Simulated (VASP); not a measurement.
# CoP (Fm-3m) in VASP: single point with PBE+U

Aim: the single point of CoP with PBE+U.

Program: VASP 6.6.1. These are calculated values, not measurements. Logs are shortened: lines on timing, memory, paths and dates and some standing lists are left out, and cuts for length are marked.

## Step 1: The cell of the first run

The structure is cubic, space group Fm-3m (No. 225). Conventional cell: a = 5.035 Å, b = 5.035 Å, c = 5.035 Å, α = 90.00°, β = 90.00°, γ = 90.00°. Within 3.3 Å of Co (site symmetry m-3m) lie 6 P at 2.52 Å. P (site symmetry m-3m) has 6 Co at 2.52 Å within 3.3 Å.

## Step 2: Single point, PBE+U, collinear spin, ferromagnetic start

INCAR

```
ALGO = Normal ; EDIFF = 1E-6
ENCUT = 600 ; GGA = PE
GGA_COMPAT = F ; ISIF = 2
ISMEAR = -1 ; ISPIN = 2
LASPH = T ; LCHARG = F
LDAU = T ; LDAUJ = 0 0
LDAUL = 2 -1 ; LDAUPRINT = 1
LDAUTYPE = 2 ; LDAUU = 3.45 0
LMAXMIX = 4 ; LORBIT = 11
LREAL = F ; LWAVE = F
MAGMOM = 4 0 ; NBANDS = 18
NELM = 200 ; PREC = Accurate
SIGMA = 0.1
```

KPOINTS

```
k-points
0
Gamma
  8 8 8
```

POSCAR

```
CoP
1.0
    0.0000000000      2.5176688000      2.5176688000
    2.5176688000      0.0000000000      2.5176688000
    2.5176688000      2.5176688000      0.0000000000
Co P
1 1
Direct
    0.0000000000      0.0000000000      0.0000000000
    0.5000000000      0.5000000000      0.5000000000
```

Potentials or basis: VASP PAW PBE potentials, release 64 (Co, P).

Command:

```
$ cat potpaw_PBE.64/Co/POTCAR potpaw_PBE.64/P/POTCAR > POTCAR
$ mpirun -np 1 vasp_std > vasp.out
```

OUTCAR:

```text
EDIFF = 1E-6
   ENCUT = 600
   GGA = PE
   ISIF = 2
   ISMEAR = -1
   ISPIN = 2
   LASPH = T
   LORBIT = 11
   LREAL = F
   NELM = 200
   PREC = Accurate

 ion  position               nearest neighbor table
   1  0.000  0.000  0.000-   2 2.52   2 2.52   2 2.52   2 2.52   2 2.52   2 2.52
   2  0.500  0.500  0.500-   1 2.52   1 2.52   1 2.52   1 2.52   1 2.52   1 2.52

  LATTYP: Found a face centered cubic cell.
 ALAT       =     5.0353376000

  Lattice vectors:

 A1 = (   0.0000000000,   2.5176688000,   2.5176688000)
 A2 = (   2.5176688000,   0.0000000000,   2.5176688000)
 A3 = (   2.5176688000,   2.5176688000,   0.0000000000)

Analysis of symmetry for initial positions (statically):
=====================================================================
 Subroutine PRICEL returns:
 Original cell was already a primitive cell.

 Routine SETGRP: Setting up the symmetry group for a
 face centered cubic supercell.

 Subroutine GETGRP returns: Found 48 space group operations
 (whereof 48 operations were pure point group operations)
 out of a pool of 48 trial point group operations.

The static configuration has the point symmetry O_h .

Analysis of symmetry for dynamics (positions and initial velocities):
=====================================================================
 Subroutine PRICEL returns:
 Original cell was already a primitive cell.

 Routine SETGRP: Setting up the symmetry group for a
 face centered cubic supercell.

 Subroutine GETGRP returns: Found 48 space group operations
 (whereof 48 operations were pure point group operations)
 out of a pool of 48 trial point group operations.

The dynamic configuration has the point symmetry O_h .

Analysis of structural, dynamic, and magnetic symmetry:
=====================================================================
 Subroutine PRICEL returns:
 Original cell was already a primitive cell.

 Routine SETGRP: Setting up the symmetry group for a
 face centered cubic supercell.

 Subroutine GETGRP returns: Found 48 space group operations
 (whereof 48 operations were pure point group operations)
 out of a pool of 48 trial point group operations.

The overall configuration has the point symmetry O_h .

 Subroutine INISYM returns: Found 48 space group operations
 (whereof 48 operations are pure point group operations),
 and found     1 'primitive' translations

----------------------------------------------------------------------------------------

                                     Primitive cell

  volume of cell :      31.9173

  direct lattice vectors                    reciprocal lattice vectors
     0.000000000  2.517668800  2.517668800    -0.198596416  0.198596416  0.198596416
     2.517668800  0.000000000  2.517668800     0.198596416 -0.198596416  0.198596416
     2.517668800  2.517668800  0.000000000     0.198596416  0.198596416 -0.198596416

  length of vectors
     3.560521363  3.560521363  3.560521363     0.343979082  0.343979082  0.343979082

  position of ions in fractional coordinates (direct lattice)
     0.000000000  0.000000000  0.000000000
     0.500000000  0.500000000  0.500000000

  ion indices of the primitive-cell ions
   primitive index   ion index
                 1           1
                 2           2

----------------------------------------------------------------------------------------

 KPOINTS: k-points

Automatic generation of k-mesh.
 Grid dimensions read from file:
 generate k-points for:    8    8    8

 Generating k-lattice:

[... 61 lines left out ...]
   EDIFF  = 0.1E-05   stopping-criterion for ELM
   LREAL  =      F    real-space projection
   EDIFFG = 0.1E-04   stopping-criterion for IOM
   NSW    =      0    number of steps for IOM
   IBRION =     -1    ionic relax: 0-MD 1-quasi-New 2-CG
   NFREE  =      0    steps in history (QN), initial steepest desc. (CG)
   ISIF   =      2    stress and relaxation
   ISYM   =      2    0-nonsym 1-usesym 2-fastsym
   POTIM  = 0.5000    time-step for ionic-motion
   TEBEG  =    0.0;   TEEND  =   0.0 temperature during run
   PSTRESS=    0.0 pullay stress
   NELECT =      14.0000    total number of electrons
   NUPDOWN=      -1.0000    fix difference up-down
   EMIN   =  10.00;   EMAX   =-10.00  energy-range for DOS
   EFERMI =   0.00;   METHOD = LEGACY
   ISMEAR =    -1;   SIGMA  =   0.10  broadening in eV -4-tet -1-fermi 0-gaus
   EFERMI_NEDOS =   21; number of points for ismear=-14 and -15
   IALGO  =     38    algorithm
   IMIX   =      4    mixing-type and parameters
     AMIX     =   0.40;   BMIX     =  1.00
     AMIX_MAG =   1.60;   BMIX_MAG =  1.00
  volume/ion in A,a.u.               =      15.96       107.69
  Fermi-wavevector in a.u.,A,eV,Ry     =   1.243872  2.350577 21.051162  1.547217
  Thomas-Fermi vector in A             =   2.378163
   LORBIT       =     11    0 simple, 1 ext, 2 COOP (PROOUT), +10 PAW based schemes
 LDA+U is selected, type is set to LDAUTYPE =  2
   angular momentum for each species LDAUL =     2   -1
   U (eV)           for each species LDAUU =   3.5  0.0
   J (eV)           for each species LDAUJ =   0.0  0.0
   GGA     = PE    functional components
   LHFCALC =     F    Hartree Fock is set to
   AEXX    =    0.0000 exact exchange contribution
   IVDW    =     0    specifies the selected vdW correction
   LEPSILON=     F    determine dielectric tensor
   LRPA    =     F    only Hartree local field effects (RPA)
 spin polarized calculation
  energy-cutoff  :      600.00
  volume of cell :       31.92
 maximum number of plane-waves:      1090
   NGX = 15   NGY = 15   NGZ = 15

atom =   1  type =  1  l = 2

 onsite density matrix

spin component  1

  0.9168 -0.0000  0.0000 -0.0000  0.0000
 -0.0000  0.9168  0.0000 -0.0000 -0.0000
  0.0000  0.0000  0.8336  0.0000  0.0000
 -0.0000 -0.0000  0.0000  0.9168  0.0000
  0.0000 -0.0000  0.0000  0.0000  0.8336

spin component  2

  0.8660 -0.0000 -0.0000  0.0000 -0.0000
 -0.0000  0.8660  0.0000  0.0000  0.0000
 -0.0000  0.0000  0.1875  0.0000 -0.0000
  0.0000  0.0000  0.0000  0.8660 -0.0000
 -0.0000  0.0000 -0.0000 -0.0000  0.1875

 occupancies and eigenvectors

  o =  0.1875  v =  0.0000  0.0000  0.0000  0.0000  0.0000  0.0000 -0.0000 -0.9656 -0.0000 -0.2601      0.0000  0.0000  0.0000  0.0000  0.0000  0.0000  0.0000  0.0000  0.0000  0.0000
  o =  0.1875  v =  0.0000  0.0000  0.0000  0.0000  0.0000  0.0000  0.0000 -0.2601  0.0000  0.9656      0.0000  0.0000  0.0000  0.0000  0.0000  0.0000  0.0000  0.0000  0.0000  0.0000
  o =  0.8336  v =  0.0000  0.0000  0.9351  0.0000 -0.3543  0.0000  0.0000  0.0000  0.0000  0.0000      0.0000  0.0000  0.0000  0.0000  0.0000  0.0000  0.0000  0.0000  0.0000  0.0000
  o =  0.8336  v =  0.0000 -0.0000 -0.3543 -0.0000 -0.9351  0.0000  0.0000  0.0000  0.0000  0.0000      0.0000  0.0000  0.0000  0.0000  0.0000  0.0000  0.0000  0.0000  0.0000  0.0000
  o =  0.8660  v =  0.0000  0.0000  0.0000  0.0000  0.0000  1.0000  0.0000  0.0000  0.0000  0.0000      0.0000  0.0000  0.0000  0.0000  0.0000  0.0000  0.0000  0.0000  0.0000  0.0000
  o =  0.8660  v =  0.0000  0.0000  0.0000  0.0000  0.0000  0.0000  0.2795 -0.0000  0.9601 -0.0000      0.0000  0.0000  0.0000  0.0000  0.0000  0.0000  0.0000  0.0000  0.0000  0.0000
  o =  0.8660  v =  0.0000  0.0000  0.0000  0.0000  0.0000  0.0000 -0.9601 -0.0000  0.2795 -0.0000      0.0000  0.0000  0.0000  0.0000  0.0000  0.0000  0.0000  0.0000  0.0000  0.0000
  o =  0.9168  v =  1.0000  0.0000  0.0000  0.0000  0.0000  0.0000  0.0000  0.0000  0.0000  0.0000      0.0000  0.0000  0.0000  0.0000  0.0000  0.0000  0.0000  0.0000  0.0000  0.0000
  o =  0.9168  v =  0.0000  0.4549 -0.0000  0.8905 -0.0000  0.0000  0.0000  0.0000  0.0000  0.0000      0.0000  0.0000  0.0000  0.0000  0.0000  0.0000  0.0000  0.0000  0.0000  0.0000
  o =  0.9168  v =  0.0000  0.8905 -0.0000 -0.4549 -0.0000  0.0000  0.0000  0.0000  0.0000  0.0000      0.0000  0.0000  0.0000  0.0000  0.0000  0.0000  0.0000  0.0000  0.0000  0.0000

 number of electron      14.0000005 magnetization       1.0068567

 Free energy of the ion-electron system (eV)
  ---------------------------------------------------
  ext. energy  EPLUGINS =         0.00000000
  ---------------------------------------------------
  free energy    TOTEN  =        -9.33288055 eV

  energy without entropy =       -9.27431126  energy(sigma->0) =       -9.30359591

 E-fermi :   6.3289     XC(G=0): -11.0141

 val. band max:        6.3239818548   @ k =   0.5000   0.2500   0.1250
 cond. band min:       6.4067494931   @ k =   0.3750   0.2500   0.0000
 fundamental gap:      0.0827676383
 Fermi energy:         6.3288958244

 spin component 1

 k-point     1 :       0.0000    0.0000    0.0000
  band No.  band energies     occupation
      1      -5.3691      1.00000
      2       3.5360      1.00000
      3       3.5362      1.00000
      4       3.9713      1.00000
      5       3.9714      1.00000
      6       3.9714      1.00000
[... 1001 lines left out ...]
     17      24.0412      0.00000
     18      27.4251      0.00000

 [... further k-points ...]

------------------------ aborting loop because EDIFF is reached ----------------------------------------

  FORCE on cell =-STRESS in cart. coord.  units (eV):
  Direction    XX          YY          ZZ          XY          YZ          ZX
  --------------------------------------------------------------------------------------
  -------------------------------------------------------------------------------------
  Total       -2.7578353     -2.7578353     -2.7578353     -0.0000000      0.0000000      0.0000000
  in kB     -138.4373010   -138.4373010   -138.4373010     -0.0000000      0.0000000      0.0000000
  external PRESSURE =    -138.4373010 kB  Pullay stress =       0.0000000 kB

 VOLUME and BASIS-vectors are now :
 -----------------------------------------------------------------------------
  energy-cutoff  :      600.00
  volume of cell :       31.92
      direct lattice vectors                 reciprocal lattice vectors
     0.000000000  2.517668800  2.517668800    -0.198596416  0.198596416  0.198596416
     2.517668800  0.000000000  2.517668800     0.198596416 -0.198596416  0.198596416
     2.517668800  2.517668800  0.000000000     0.198596416  0.198596416 -0.198596416

 POSITION                                       TOTAL-FORCE (eV/Angst)
 -----------------------------------------------------------------------------------
      0.00000      0.00000      0.00000        -0.000000     -0.000000      0.000000
      2.51767      2.51767      2.51767         0.000000      0.000000     -0.000000
 -----------------------------------------------------------------------------------
    total drift:                               -0.000000      0.000000      0.000000

  FREE ENERGIE OF THE ION-ELECTRON SYSTEM (eV)
  ---------------------------------------------------
  free  energy   TOTEN  =        -9.3328805522 eV

  energy  without entropy=       -9.2743112578  energy(sigma->0) =       -9.30359591

 total charge

# of ion       s       p       d       tot
------------------------------------------
    1        0.361   0.303   7.364   8.028
    2        1.068   1.332   0.000   2.400
--------------------------------------------------
tot          1.428   1.635   7.364  10.427

 magnetization (x)

# of ion       s       p       d       tot
------------------------------------------
    1        0.029  -0.008   1.444   1.465
    2       -0.002  -0.240   0.000  -0.242
--------------------------------------------------
tot          0.027  -0.248   1.444   1.222
```

Wall time 33 s (1 thread of Intel Xeon 8481C, shared host); peak memory 0.19 GiB.

What came out:

| Property | Result |
| --- | --- |
| Free energy | -9.3329 eV |
| Pressure | -13.8 GPa |
| Net moment | 1.01 μB per cell |
| Site moments | Co +1.47; P -0.24 μB |
| Valence electrons inside the program's atomic spheres | Co 8.03; P 2.40 |

Levels at points of the mesh, in eV from the Fermi level:
Spin up:
| k point | band 4 | band 5 | band 6 | band 7 | band 8 | band 9 | band 10 | band 11 |
| --- | --- | --- | --- | --- | --- | --- | --- | --- |
| (0.00, 0.00, 0.00) | -2.36 | -2.36 | -2.36 | 1.63 | 1.63 | 1.63 | 6.58 | 9.90 |
| (0.50, 0.00, 0.00) | -3.63 | -1.91 | -1.91 | -1.35 | 3.02 | 3.02 | 5.48 | 6.81 |
| (0.50, 0.50, 0.00) | -2.57 | -1.73 | -1.73 | -1.42 | -0.83 | -0.83 | 2.59 | 6.52 |
Spin down:
```tsv
k point	band 4	band 5	band 6	band 7	band 8	band 9	band 10	band 11
(0.00, 0.00, 0.00)	-1.43	1.24	1.24	1.24	1.33	1.33	6.55	9.78
(0.50, 0.00, 0.00)	-1.76	-0.41	-0.26	-0.26	4.83	4.83	5.23	6.78
(0.50, 0.50, 0.00)	-1.14	-1.14	-0.67	-0.67	1.74	2.08	3.61	6.59
```

Eigenvalues of the final occupation matrices:
```csv
site,spin,trace,eigenvalues
site 1 d,1,4.42,0.83 0.83 0.92 0.92 0.92
site 1 d,2,2.97,0.19 0.19 0.87 0.87 0.87
```

Caveat: the cell stands under tension; a cell with one magnetic atom can't hold antiferromagnetic order, which such compounds often take; the U is typed as a test and isn't derived for this compound. The state reached can hang on the start; a lower one may exist.
